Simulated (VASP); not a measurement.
# Cs2LiP (R3m) in VASP: a series of runs

One crystal, Cs2LiP, is run at these levels: optPBE-vdW, HSE03+D4; tasks: optical spectrum, density of states.

Program: VASP 6.6.1. These are calculated values, not measurements. Logs are shortened: lines on timing, memory, paths and dates and some standing lists are left out, and cuts for length are marked.

**1. Starting point**

The structure is trigonal, space group R3m (No. 160). The conventional cell has a = 5.914 Å, b = 5.914 Å, c = 15.763 Å, α = 90.00°, β = 90.00°, γ = 120.00°. Cs (site symmetry 3m) has 3 P at 3.52 Å and 4 Li at 3.58 to 3.80 Å and 3 Cs at 3.83 Å as nearest neighbours. Around Cs (site symmetry 3m) lie 1 P at 2.64 Å. Li (site symmetry 3m) is surrounded by 1 P at 2.55 Å. Around P (site symmetry 3m) lie 1 Li at 2.55 Å and 1 Cs at 2.64 Å.

The cell was built by a generator and needn't be a form met in nature.

**2. Optical spectrum, optPBE-vdW, spin-orbit coupling, no magnetisation**

The input, INCAR:

```
  AGGAC = 0.0
  ALGO = Normal
  CSHIFT = 0.1
  EDIFF = 1E-6
  ENCUT = 550
  GGA = OR
  GGA_COMPAT = F
  ISIF = 2
  ISMEAR = -1
  LASPH = T
  LCHARG = F
  LNONCOLLINEAR = T
  LOPTICS = T
  LORBIT = 11
  LREAL = F
  LSORBIT = T
  LUSE_VDW = T
  LWAVE = F
  MAGMOM = 0 0 0 0 0 0 0 0 0 0 0 0
  NBANDS = 120
  NEDOS = 2000
  NELM = 80
  PREC = Accurate
  SIGMA = 0.02
```

The input, KPOINTS:

```
k-points
0
Gamma
  5 5 5
```

The input, POSCAR:

```
Cs2LiP
1.0
    2.9569167700      1.7071767000      5.2542603600
   -2.9569167700      1.7071767000      5.2542603600
    0.0000000000     -3.4143533900      5.2542603600
Cs Li P
2 1 1
Direct
    0.9196646600      0.9196646600      0.9196646600
    0.4762241200      0.4762241200      0.4762241200
    0.1467750300      0.1467750300      0.1467750300
    0.3085484500      0.3085484500      0.3085484500
```

Potentials or basis: VASP PAW PBE potentials, release 64 (Cs_sv_GW, Li_GW, P_GW).

Command:

```sh
$ cat potpaw_PBE.64/Cs_sv_GW/POTCAR potpaw_PBE.64/Li_GW/POTCAR potpaw_PBE.64/P_GW/POTCAR > POTCAR
$ mpirun -np 1 vasp_ncl > vasp.out
```

OUTCAR:

```text
EDIFF = 1E-6
   ENCUT = 550
   GGA = OR
   ISIF = 2
   ISMEAR = -1
   LASPH = T
   LNONCOLLINEAR = T
   LORBIT = 11
   LREAL = F
   LSORBIT = T
   NELM = 80
   PREC = Accurate

 ion  position               nearest neighbor table
   1  0.920  0.920  0.920-
   2  0.476  0.476  0.476-   4 2.64   3 3.41   3 3.41   3 3.41
   3  0.147  0.147  0.147-   4 2.55   2 3.41   2 3.41   2 3.41
   4  0.309  0.309  0.309-   3 2.55   2 2.64

  LATTYP: Found a trigonal (rhomboedric) cell.
 ALAT       =     6.2661839265
 COS(alpha) =     0.5546495236

  Lattice vectors:

 A1 = (   2.9569167700,   1.7071767000,   5.2542603600)
 A2 = (  -2.9569167700,   1.7071767000,   5.2542603600)
 A3 = (   0.0000000000,  -3.4143533900,   5.2542603600)

Analysis of symmetry for initial positions (statically):
=====================================================================
 Subroutine PRICEL returns:
 Original cell was already a primitive cell.

 Routine SETGRP: Setting up the symmetry group for a
 trigonal (rhombohedral) supercell.

 Subroutine GETGRP returns: Found  6 space group operations
 (whereof  6 operations were pure point group operations)
 out of a pool of 12 trial point group operations.

The static configuration has the point symmetry C_3v.

Analysis of symmetry for dynamics (positions and initial velocities):
=====================================================================
 Subroutine PRICEL returns:
 Original cell was already a primitive cell.

 Routine SETGRP: Setting up the symmetry group for a
 trigonal (rhombohedral) supercell.

 Subroutine GETGRP returns: Found  6 space group operations
 (whereof  6 operations were pure point group operations)
 out of a pool of 12 trial point group operations.

The dynamic configuration has the point symmetry C_3v.

Analysis of structural, dynamic, and magnetic symmetry:
=====================================================================
 Subroutine PRICEL returns:
 Original cell was already a primitive cell.

 Routine SETGRP: Setting up the symmetry group for a
 trigonal (rhombohedral) supercell.

 Subroutine GETGRP returns: Found  6 space group operations
 (whereof  6 operations were pure point group operations)
 out of a pool of 12 trial point group operations.

The overall configuration has the point symmetry C_3v.

 Subroutine INISYM returns: Found  6 space group operations
 (whereof  6 operations are pure point group operations),
 and found     1 'primitive' translations

----------------------------------------------------------------------------------------

                                     Primitive cell

  volume of cell :     159.1404

  direct lattice vectors                    reciprocal lattice vectors
     2.956916770  1.707176700  5.254260360     0.169095054  0.097627075  0.063440582
    -2.956916770  1.707176700  5.254260360    -0.169095054  0.097627075  0.063440582
     0.000000000 -3.414353390  5.254260360     0.000000000 -0.195254149  0.063440582

  length of vectors
     6.266183926  6.266183926  6.266183927     0.205301949  0.205301949  0.205301949

  position of ions in fractional coordinates (direct lattice)
     0.919664660  0.919664660  0.919664660
     0.476224120  0.476224120  0.476224120
     0.146775030  0.146775030  0.146775030
     0.308548450  0.308548450  0.308548450

  ion indices of the primitive-cell ions
   primitive index   ion index
                 1           1
                 2           2
                 3           3
                 4           4

[... 1076 lines left out ...]
  Direction    XX          YY          ZZ          XY          YZ          ZX
  --------------------------------------------------------------------------------------
  -------------------------------------------------------------------------------------
  Total        2.3293390      2.3293390      6.6164746      0.0000000      0.0000000      0.0000000
  in kB       23.4510810     23.4510811     66.6126666      0.0000000      0.0000000      0.0000000
  external PRESSURE =      37.8382762 kB  Pullay stress =       0.0000000 kB

 VOLUME and BASIS-vectors are now :
 -----------------------------------------------------------------------------
  energy-cutoff  :      550.00
  volume of cell :      159.14
      direct lattice vectors                 reciprocal lattice vectors
     2.956916770  1.707176700  5.254260360     0.169095054  0.097627075  0.063440582
    -2.956916770  1.707176700  5.254260360    -0.169095054  0.097627075  0.063440582
     0.000000000 -3.414353390  5.254260360     0.000000000 -0.195254149  0.063440582

 POSITION                                       TOTAL-FORCE (eV/Angst)
 -----------------------------------------------------------------------------------
      0.00000      0.00000     14.49647         0.000000      0.000000      0.080490
      0.00000      0.00000      7.50662         0.000000      0.000000      3.416328
      0.00000      0.00000      2.31358         0.000000      0.000000      0.281944
      0.00000      0.00000      4.86358         0.000000     -0.000000     -3.778762
 -----------------------------------------------------------------------------------
    total drift:                               -0.000000     -0.000000     -0.000045

  FREE ENERGIE OF THE ION-ELECTRON SYSTEM (eV)
  ---------------------------------------------------
  free  energy   TOTEN  =        -3.9595460674 eV

  energy  without entropy=       -3.9592272376  energy(sigma->0) =       -3.95938665

Total vdW correction in eV:      5.8931611

 electrical conductivity sigma (Mega S m-1) (frequency dependency in vasprun.xml)
  --------------------------------------------------------------------------------------
         NaN         NaN         NaN
         NaN         NaN         NaN
         NaN         NaN         NaN

  frequency dependent IMAGINARY DIELECTRIC FUNCTION (independent particle, no local field effects) density-density
     E(ev)      X         Y         Z        XY        YZ        ZX
  --------------------------------------------------------------------------------------------------------------
     0.00000     0.00000     0.00000     0.00000     0.00000     0.00000     0.00000
     0.48961     1.68008     1.68008     2.52981    -0.00000     0.00000    -0.00000
     0.97923    10.78790    10.78790    10.74524    -0.00000     0.00000    -0.00000
     1.46884     4.42457     4.42457    12.99748     0.00000     0.00000    -0.00000
     1.95846     6.83702     6.83702     9.01536     0.00000     0.00000    -0.00000
     2.44807     4.19232     4.19232     5.84531     0.00000     0.00000    -0.00000
[... 92 lines left out ...]
    47.98225     0.00043     0.00043     0.00042     0.00000     0.00000    -0.00000
    48.47187     0.00041     0.00041     0.00041     0.00000     0.00000    -0.00000

  frequency dependent      REAL DIELECTRIC FUNCTION (independent particle, no local field effects) density-density
     E(ev)        X           Y           Z          XY          YZ          ZX
  --------------------------------------------------------------------------------------------------------------
     0.00000    10.19554    10.19554    13.92706     0.00000     0.00000    -0.00000
     0.48961    11.93838    11.93838    16.22316     0.00000     0.00000    -0.00000
     0.97923     9.17686     9.17686    15.43943     0.00000     0.00000    -0.00000
     1.46884     3.38918     3.38918     3.40156     0.00000     0.00000    -0.00000
     1.95846     4.07622     4.07622     2.03883     0.00000     0.00000    -0.00000
     2.44807     1.07769     1.07769    -0.65552    -0.00000    -0.00000    -0.00000
[... 92 lines left out ...]
    47.98225     0.90662     0.90662     0.90672    -0.00000    -0.00000     0.00000
    48.47187     0.90868     0.90868     0.90876    -0.00000    -0.00000     0.00000

  frequency dependent IMAGINARY DIELECTRIC FUNCTION (independent particle, no local field effects) current-current
     E(ev)      X         Y         Z        XY        YZ        ZX
  --------------------------------------------------------------------------------------------------------------
     0.00000    74.78840    74.78840   105.40552    -0.00000     0.00000     0.00000
     0.48961     6.16242     6.16242     8.75541    -0.00000     0.00000     0.00000
     0.97923    12.38357    12.38357    13.66649    -0.00000     0.00000    -0.00000
     1.46884     4.71542     4.71543    13.22893    -0.00000     0.00000     0.00000
     1.95846     7.14199     7.14199     9.10051    -0.00000     0.00000     0.00000
     2.44807     4.18843     4.18843     5.69900    -0.00000     0.00000     0.00000
[... 92 lines left out ...]
    47.98225     0.00004     0.00004     0.00004     0.00000     0.00000    -0.00000
    48.47187     0.00004     0.00004     0.00003     0.00000     0.00000    -0.00000

  frequency dependent      REAL DIELECTRIC FUNCTION (independent particle, no local field effects) current-current
     E(ev)        X           Y           Z          XY          YZ          ZX
  --------------------------------------------------------------------------------------------------------------
     0.00000     9.85165     9.85165    13.52928    -0.00000     0.00000     0.00000
     0.48961    11.21255    11.21255    15.11145    -0.00000     0.00000     0.00000
     0.97923     6.86711     6.86711    13.18859     0.00000     0.00000     0.00000
     1.46884     2.82486     2.82486     1.65580    -0.00000     0.00000     0.00000
     1.95846     3.37072     3.37072     1.14113    -0.00000     0.00000     0.00000
     2.44807     0.74449     0.74449    -1.11100     0.00000    -0.00000     0.00000
[... 92 lines left out ...]
    47.98225     0.90665     0.90665     0.90677    -0.00000    -0.00000    -0.00000
    48.47187     0.90871     0.90871     0.90881    -0.00000    -0.00000    -0.00000

 Spin-Orbit-Coupling matrix elements

 Ion:    1  E_soc:     -0.4933552
 l=   1
     0.0000000    -0.0822654    -0.0819665
    -0.0822654     0.0000000    -0.0822654
    -0.0819665    -0.0822654     0.0000000
 l=   2
     0.0000000    -0.0000136     0.0000000    -0.0000136    -0.0000864
    -0.0000136     0.0000000    -0.0000212     0.0000028    -0.0000136
     0.0000000    -0.0000212     0.0000000    -0.0000212     0.0000000
    -0.0000136     0.0000028    -0.0000212     0.0000000    -0.0000136
    -0.0000864    -0.0000136     0.0000000    -0.0000136     0.0000000
 l=   3
     0.0000000    -0.0000000     0.0000000     0.0000000     0.0000000    -0.0000000    -0.0000001
    -0.0000000     0.0000000    -0.0000000     0.0000000    -0.0000000    -0.0000000    -0.0000000
     0.0000000    -0.0000000     0.0000000     0.0000001     0.0000000    -0.0000000     0.0000000
     0.0000000     0.0000000     0.0000001     0.0000000     0.0000001     0.0000000     0.0000000
[... 49 lines left out ...]
 l=   2
     0.0000000    -0.0000000     0.0000000    -0.0000000    -0.0000000
    -0.0000000     0.0000000    -0.0000003     0.0000000    -0.0000000
     0.0000000    -0.0000003     0.0000000    -0.0000003     0.0000000
    -0.0000000     0.0000000    -0.0000003     0.0000000    -0.0000000
    -0.0000000    -0.0000000     0.0000000    -0.0000000     0.0000000
 l=   3
     0.0000000     0.0000000     0.0000000     0.0000000     0.0000000     0.0000000     0.0000000
     0.0000000     0.0000000     0.0000000     0.0000000     0.0000000     0.0000000     0.0000000
     0.0000000     0.0000000     0.0000000     0.0000000     0.0000000     0.0000000     0.0000000
     0.0000000     0.0000000     0.0000000     0.0000000     0.0000000     0.0000000     0.0000000
     0.0000000     0.0000000     0.0000000     0.0000000     0.0000000     0.0000000     0.0000000
     0.0000000     0.0000000     0.0000000     0.0000000     0.0000000     0.0000000     0.0000000
     0.0000000     0.0000000     0.0000000     0.0000000     0.0000000     0.0000000     0.0000000

 total charge

# of ion       s       p       d       f       tot
--------------------------------------------------
    1        2.004   5.232   0.098   0.007   7.342
    2        2.017   5.197   0.229   0.027   7.471
    3        0.168   0.088   0.008   0.000   0.263
    4        1.193   1.606   0.010   0.000   2.809
--------------------------------------------------
tot          5.382  12.123   0.345   0.034  17.885

 magnetization (x)

# of ion       s       p       d       f       tot
--------------------------------------------------
    1        0.000   0.000   0.000   0.000   0.000
    2        0.000   0.000   0.000   0.000   0.000
    3        0.000   0.000  -0.000   0.000   0.000
    4        0.000   0.000   0.000   0.000   0.000
--------------------------------------------------
tot          0.000   0.000  -0.000   0.000   0.000

 magnetization (y)

# of ion       s       p       d       f       tot
--------------------------------------------------
    1        0.000   0.000   0.000   0.000   0.000
    2        0.000  -0.000   0.000   0.000  -0.000
    3        0.000  -0.000   0.000   0.000  -0.000
    4        0.000   0.000   0.000   0.000   0.000
--------------------------------------------------
tot          0.000  -0.000   0.000   0.000  -0.000

 magnetization (z)

# of ion       s       p       d       f       tot
--------------------------------------------------
    1        0.000   0.000   0.000   0.000   0.000
    2        0.000   0.000   0.000   0.000   0.000
    3        0.000   0.000   0.000   0.000   0.000
    4        0.000   0.000   0.000   0.000   0.000
--------------------------------------------------
tot          0.000   0.000   0.000   0.000   0.000
```

It took 29 min on 1 thread of AMD EPYC 9R45 (Zen 5), shared host; peak memory 2.1 GiB.

What came out:

```yaml
Free_energy: -3.9595 eV
Pressure: 3.8 GPa
Largest_force: 3.779 eV/Å
Valence_electrons_inside_the_program's_atomic_spheres: Cs 7.34, 7.47; Li 0.26; P 2.81
```

Forces on the atoms (eV/Å):
```
Cs   0.000  0.000  0.080
Cs   0.000  0.000  3.416
Li   0.000  0.000  0.282
P    0.000  0.000 -3.779
```

Stress tensor (GPa, compression positive):
```
2.35 0.00 0.00
0.00 2.35 0.00
0.00 0.00 6.66
```

Dielectric function (mean over the directions given):
```tsv
energy (eV)	real part	imaginary part
0.29	12.04	0.59
0.78	14.15	6.06
1.27	5.38	9.02
1.76	4.41	6.58
2.25	0.66	6.08
2.74	0.64	2.75
3.23	2.46	1.65
3.82	4.06	3.47
4.31	1.79	5.71
4.80	0.32	4.05
5.29	-0.22	2.95
5.78	0.02	1.36
6.27	0.77	1.17
6.85	1.21	1.50
7.34	1.26	1.62
7.83	0.87	1.78
8.32	1.05	1.18
8.81	1.20	1.08
9.30	1.51	1.22
9.79	1.81	1.30
10.38	1.46	1.75
10.87	1.11	1.83
11.36	1.04	1.41
11.85	1.30	1.84
12.34	1.12	2.06
12.83	0.62	2.07
13.42	0.34	1.78
13.91	0.32	1.66
14.39	0.28	1.63
14.88	0.09	1.41
15.37	0.01	1.22
15.86	-0.02	1.05
16.35	-0.02	0.90
16.94	0.01	0.82
17.43	0.03	0.66
17.92	0.11	0.62
18.41	0.11	0.60
18.90	0.13	0.45
19.39	0.19	0.38
19.98	0.24	0.37
```

Caveat: spectra need much finer meshes, so this one isn't converged; independent-particle spectra lack excitons; the PAW data sets were made with another functional, which shifts forces and pressure a little.

**3. Density of states, HSE03+D4**

The input, POSCAR:

```
Cs2LiP
1.0
    2.9569167700      1.7071767000      5.2542603600
   -2.9569167700      1.7071767000      5.2542603600
    0.0000000000     -3.4143533900      5.2542603600
Cs Li P
2 1 1
Cartesian
    0.0000000000      0.0000000092     14.4964727026
    0.0000000000      0.0000000048      7.5066165486
    0.0000000000      0.0000000015      2.3135826659
    0.0000000000      0.0000000031      4.8635816699
```

The input, INCAR.step1:

```
ALGO = Normal
EDIFF = 1E-5
ENCUT = 520
GGA = PE
ISIF = 2
ISMEAR = 0
LASPH = True
LCHARG = False
LREAL = False
LWAVE = True
NBANDS = 21
NELM = 80
PREC = Accurate
SIGMA = 0.05
```

The input, INCAR.step2:

```
ALGO = Normal
EDIFF = 1E-7
ENCUT = 520
GGA = PE
HFSCREEN = 0.3
ISIF = 2
ISMEAR = -5
ISTART = 1
IVDW = 13
LASPH = True
LCHARG = False
LHFCALC = True
LORBIT = 10
LREAL = False
LWAVE = False
NBANDS = 21
NEDOS = 1001
NELM = 80
PREC = Accurate
PRECFOCK = Fast
SIGMA = 0.05
```

The input, KPOINTS:

```
k-points
0
Gamma
  4 4 4
```

Potentials or basis: VASP PAW PBE potentials, release 64 (Cs_sv, Li_sv, P).

Command:

```sh
$ cat potpaw_PBE.64/Cs_sv/POTCAR potpaw_PBE.64/Li_sv/POTCAR potpaw_PBE.64/P/POTCAR > POTCAR
$ cp INCAR.step1 INCAR
$ mpirun -np 1 vasp_std > vasp.out
$ cp INCAR.step2 INCAR
$ mpirun -np 1 vasp_std > vasp.out
```

Wall time 36 min (1 thread of AMD EPYC 9R45 (Zen 5), shared host); peak memory 0.44 GiB.

The run converged. Its results:

```yaml
Free_energy: -9.0013 eV
Largest_force: 3.940 eV/Å
Band_gap_on_the_k_mesh: 0.42 eV, indirect (least direct gap 0.69 eV)
Valence_electrons_inside_the_program's_atomic_spheres: Cs 6.91, 6.98; Li 2.07; P 2.49
Dispersion_energy_per_atom: -0.094 eV
```

Forces in eV/Å, atoms in the order of the input:
```
Cs   0.000  0.000  0.089
Cs   0.000  0.000  3.475
Li   0.000  0.000  0.377
P    0.000  0.000 -3.940
```

Levels at points of the mesh, in eV from the valence-band top:
| k point | band 9 | band 10 | band 11 | band 12 | band 13 | band 14 | band 15 | band 16 | band 17 | band 18 |
| --- | --- | --- | --- | --- | --- | --- | --- | --- | --- | --- |
| (0.00, 0.00, 0.00) | -9.27 | -7.81 | -0.50 | -0.50 | -0.27 | 0.42 | 1.95 | 1.95 | 4.70 | 6.17 |
| (0.50, 0.00, 0.00) | -9.27 | -7.22 | -0.70 | -0.15 | -0.10 | 1.59 | 2.72 | 2.89 | 3.93 | 4.56 |
| (0.50, 0.50, 0.00) | -9.15 | -7.37 | -0.67 | -0.37 | 0.00 | 1.35 | 2.47 | 3.79 | 3.90 | 4.55 |
| (0.50, 0.50, 0.50) | -9.37 | -7.29 | -0.72 | -0.06 | -0.06 | 1.41 | 2.66 | 2.66 | 4.09 | 4.21 |

States per cell in windows of 1 eV (zero at the valence-band top; states under -8 eV left out):
```tsv
from (eV)	total	P4_p	Cs2_d	Cs1_d	Cs2_p	P4_s	Cs1_p
-8.0	1.95	0.02	0.01	0.00	0.43	0.68	0.14
-7.0	0.00	0.00	0.00	0.00	0.00	0.00	0.00
-6.0	0.00	0.00	0.00	0.00	0.00	0.00	0.00
-5.0	0.00	0.00	0.00	0.00	0.00	0.00	0.00
-4.0	0.00	0.00	0.00	0.00	0.00	0.00	0.00
-3.0	0.00	0.00	0.00	0.00	0.00	0.00	0.00
-2.0	0.00	0.00	0.00	0.00	0.00	0.00	0.00
-1.0	5.84	1.34	0.13	0.06	0.14	0.02	0.09
0.0	0.08	0.01	0.00	0.00	0.00	0.00	0.00
1.0	1.84	0.14	0.07	0.04	0.02	0.01	0.03
2.0	3.08	0.07	0.16	0.11	0.05	0.00	0.04
3.0	1.61	0.04	0.09	0.08	0.03	0.00	0.02
4.0	4.28	0.09	0.41	0.33	0.06	0.04	0.03
5.0	4.48	0.14	0.42	0.41	0.08	0.02	0.06
6.0	0.43	0.01	0.03	0.04	0.01	0.00	0.01
7.0	0.00	0.00	0.00	0.00	0.00	0.00	0.00
```

Caveat: the cutoff is under 1.25 times the usual one of these potentials, so pressure, stress and relaxed cells hold a basis-set (Pulay) error; the PAW data sets were made with another functional, which shifts forces and pressure a little; spin-orbit coupling is left out, which moves the levels of the heavy elements.
